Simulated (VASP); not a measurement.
Computed with LDA (Ceperley-Alder, Perdew-Zunger), VASP's LDA PAW potentials (set 64) (plane waves; VASP).

VASP input:

File POSCAR:
```
PtS2
1
    1.7797803868    -3.0826701278    -0.0000000000
    1.7797803868     3.0826701278     0.0000000000
   -0.0000000000    -0.0000000000     4.5435810187
Pt S
1 2
Direct
  0.0000000000   1.0000000000   0.0000000000
  0.3333330000   0.6666670000   0.2615105611
  0.6666670000   0.3333330000   0.7384894389
```

### KPOINTS
```
k-points along high-symmetry lines
10
Line-mode
Reciprocal
  0.000000   0.000000   0.000000 ! GAMMA
  0.500000  -0.000000   0.000000 ! M

  0.500000  -0.000000   0.000000 ! M
  0.333333   0.333333   0.000000 ! K

  0.333333   0.333333   0.000000 ! K
  0.000000   0.000000   0.000000 ! GAMMA

  0.000000   0.000000   0.000000 ! GAMMA
  0.000000   0.000000   0.500000 ! A

  0.000000   0.000000   0.500000 ! A
  0.500000  -0.000000   0.500000 ! L

  0.500000  -0.000000   0.500000 ! L
  0.333333   0.333333   0.500000 ! H

  0.333333   0.333333   0.500000 ! H
  0.000000   0.000000   0.500000 ! A

  0.500000  -0.000000   0.500000 ! L
  0.500000  -0.000000   0.000000 ! M

  0.333333   0.333333   0.500000 ! H
  0.333333   0.333333   0.000000 ! K
```

INCAR:
```
ALGO=Normal
EDIFF=1E-7
ENCUT=400
ICHARG=11
ISMEAR=0
LASPH=.True.
LCHARG=.False.
LMAXMIX=6
LORBIT=11
LREAL=.False.
LWAVE=.False.
NELM=100
PREC=Accurate
SIGMA=0.05
SYSTEM=PtS2
```

POTCAR, in this order: Pt S (LDA.64 set). Program: vasp_std. Read from the step before: CHGCAR.

The resulting files:

### OUTCAR
```
 ion  position               nearest neighbor table
   1  0.000  0.000  0.000-   2 2.37   3 2.37   3 2.37   2 2.37   3 2.37   2 2.37
   2  0.333  0.667  0.262-   1 2.37   1 2.37   1 2.37
   3  0.667  0.333  0.738-   1 2.37   1 2.37   1 2.37
  LATTYP: Found a hexagonal cell.
 ALAT       =     3.5595608356
 C/A-ratio  =     1.2764442662
 Subroutine PRICEL returns:
 Original cell was already a primitive cell.
 Subroutine GETGRP returns: Found 12 space group operations
The static configuration has the point symmetry D_3d.
The dynamic configuration has the point symmetry D_3d.
 Subroutine INISYM returns: Found 12 space group operations
   k-points           NKPTS =     90   k-points in BZ     NKDIM =     90   number of bands    NBANDS=     15
   number of dos      NEDOS =    301   number of ions     NIONS =      3
   total plane-waves  NPLWV =  17280
   dimension x,y,z NGX =    24 NGY =   24 NGZ =   30
   dimension x,y,z NGXF=    48 NGYF=   48 NGZF=   60
   ions per type =               1   2
   PREC   = accura    normal or accurate (medium, high low for compatibility)
   ISTART =      0    job   : 0-new  1-cont  2-samecut
   ICHARG =     11    charge: 1-file 2-atom 10-const
   ISPIN  =      1    spin polarized calculation?
   LNONCOLLINEAR =      F non collinear calculations
   LSORBIT =      F    spin-orbit coupling
   INIWAV =      1    electr: 0-lowe 1-rand  2-diag
   ENCUT  =  400.0 eV  29.40 Ry    5.42 a.u.   5.80  5.80  7.41*2*pi/ulx,y,z
   NELM   =    100;   NELMIN=  2; NELMDL= -5     # of ELM steps
   EDIFF  = 0.1E-06   stopping-criterion for ELM
   LREAL  =      F    real-space projection
   NLSPLINE    = F    spline interpolate recip. space projectors
   LMAXMIX     =    6 max onsite mixed and CHGCAR
   VOSKOWN=      0    Vosko Wilk Nusair interpolation
   EDIFFG = 0.1E-05   stopping-criterion for IOM
   NSW    =      0    number of steps for IOM
   NBLOCK =      1;   KBLOCK =      1    inner block; outer block
   IBRION =     -1    ionic relax: 0-MD 1-quasi-New 2-CG
   NFREE  =      0    steps in history (QN), initial steepest desc. (CG)
   ISIF   =      2    stress and relaxation
   ISYM   =      2    0-nonsym 1-usesym 2-fastsym
   TEIN   =    0.0    initial temperature
   TEBEG  =    0.0;   TEEND  =   0.0 temperature during run
   SMASS  =  -3.00    Nose mass-parameter (am)
   PSTRESS=    0.0 pullay stress
   NELECT =      22.0000    total number of electrons
   EFERMI =   0.00;   METHOD = LEGACY
   ISMEAR =     0;   SIGMA  =   0.05  broadening in eV -4-tet -1-fermi 0-gaus
   IALGO  =     38    algorithm
   LDIAG  =      T    sub-space diagonalisation (order eigenvalues)
   IMIX   =      4    mixing-type and parameters
     AMIX     =   0.40;   BMIX     =  1.00
     AMIX_MAG =   1.60;   BMIX_MAG =  1.00
     AMIN     =   0.10
   GGA     = CA    functional components
   VOSKOWN =     0    Vosko Wilk Nusair interpolation
   LHFCALC =     F    Hartree Fock is set to
   LHFONE  =     F    Hartree Fock one center treatment
   AEXX    =    0.0000 exact exchange contribution
   IVDW    =     0    specifies the selected vdW correction
   LEPSILON=     F    determine dielectric tensor
   LRPA    =     F    only Hartree local field effects (RPA)
  energy-cutoff  :      400.00
  volume of cell :       49.86
      direct lattice vectors                 reciprocal lattice vectors
     1.779780387 -3.082670128  0.000000000     0.280933537 -0.162197050  0.000000000
     1.779780387  3.082670128  0.000000000     0.280933537  0.162197050  0.000000000
     0.000000000  0.000000000  4.543581019     0.000000000  0.000000000  0.220090716
 k-point     1 :   0.0000 0.0000 0.0000  plane waves:     909
 k-point     2 :   0.0556 0.0000 0.0000  plane waves:     902
 k-point     3 :   0.1111 0.0000 0.0000  plane waves:     906
 k-point     4 :   0.1667 0.0000 0.0000  plane waves:     912
 k-point     5 :   0.2222 0.0000 0.0000  plane waves:     914
 k-point     6 :   0.2778 0.0000 0.0000  plane waves:     908
 k-point     7 :   0.3333 0.0000 0.0000  plane waves:     900
 k-point     8 :   0.3889 0.0000 0.0000  plane waves:     904
...
```

File OSZICAR:
```
       N       E                     dE             d eps       ncg     rms          rms(c)
DAV:   1     0.932571647017E+02    0.93257E+02   -0.92516E+03  2804   0.106E+03
DAV:   2    -0.145321679377E+02   -0.10779E+03   -0.10567E+03  3491   0.226E+02
DAV:   3    -0.180295601262E+02   -0.34974E+01   -0.34616E+01  3316   0.433E+01
DAV:   4    -0.180650815367E+02   -0.35521E-01   -0.35486E-01  3505   0.483E+00
DAV:   5    -0.180656559339E+02   -0.57440E-03   -0.57436E-03  3484   0.578E-01
DAV:   6    -0.180656711060E+02   -0.15172E-04   -0.15173E-04  3569   0.899E-02
DAV:   7    -0.180656715965E+02   -0.49046E-06   -0.48993E-06  3526   0.150E-02
DAV:   8    -0.180656716142E+02   -0.17756E-07   -0.18254E-07  3321   0.271E-03
   1 F= -.18065672E+02 E0= -.18064359E+02  d E =-.262524E-02
```

File OUTCAR:
```
 val. band max:        8.5204970615   @ k =   0.0000   0.0000   0.0556

 cond. band min:       8.5422579280   @ k =   0.3519   0.2963   0.0000



 k-point     1 :       0.0000    0.0000    0.0000
  band No.  band energies     occupation
      1      -7.8303      2.00000
      2      -4.0208      2.00000
      3       0.4740      2.00000
      4       1.0322      2.00000
      5       1.0322      2.00000
      6       4.0038      2.00000
      7       4.0038      2.00000
      8       5.8923      2.00000
      9       6.7809      2.00000
     10       6.7810      2.00000
     11       8.5883      0.15420
     12       9.4952      0.00000
     13       9.4952      0.00000
     14      11.6592      0.00000
     15      13.4902      0.00000

 k-point     2 :       0.0556    0.0000    0.0000
  band No.  band energies     occupation
      1      -7.7896      2.00000
      2      -4.0572      2.00000
      3       0.5189      2.00000
      4       1.0595      2.00000
      5       1.0846      2.00000
      6       3.9467      2.00000
      7       3.9716      2.00000
      8       5.7785      2.00000
      9       6.7160      2.00000
     10       6.7582      2.00000
     11       8.4123      1.99962
     12       9.5143      0.00000
     13       9.5335      0.00000
     14      11.9240      0.00000
     15      13.6560      0.00000

 k-point     3 :       0.1111    0.0000    0.0000
  band No.  band energies     occupation
      1      -7.6689      2.00000
      2      -4.1593      2.00000
      3       0.6507      2.00000
      4       1.1389      2.00000
      5       1.2344      2.00000
      6       3.7639      2.00000
      7       3.8866      2.00000
      8       5.4611      2.00000
      9       6.5773      2.00000
     10       6.6765      2.00000
     11       8.0144      2.00000
     12       9.5849      0.00000
     13       9.6397      0.00000
     14      12.5204      0.00000
     15      14.0778      0.00000

...
```

The density is held fixed in this step, so its total energy and stress have no physical meaning. Unless said otherwise, spin-orbit coupling is left out, though it shifts the bands of the heavy elements here.

The compound is PtS2 in the 1T layered structure. It was relaxed first, which changed the volume by -9 %. In this relaxed cell, LDA gives a metal: band 11 is partly filled at Γ, where it lies above the printed conduction band minimum. The two printed band edges therefore don't enclose a gap.
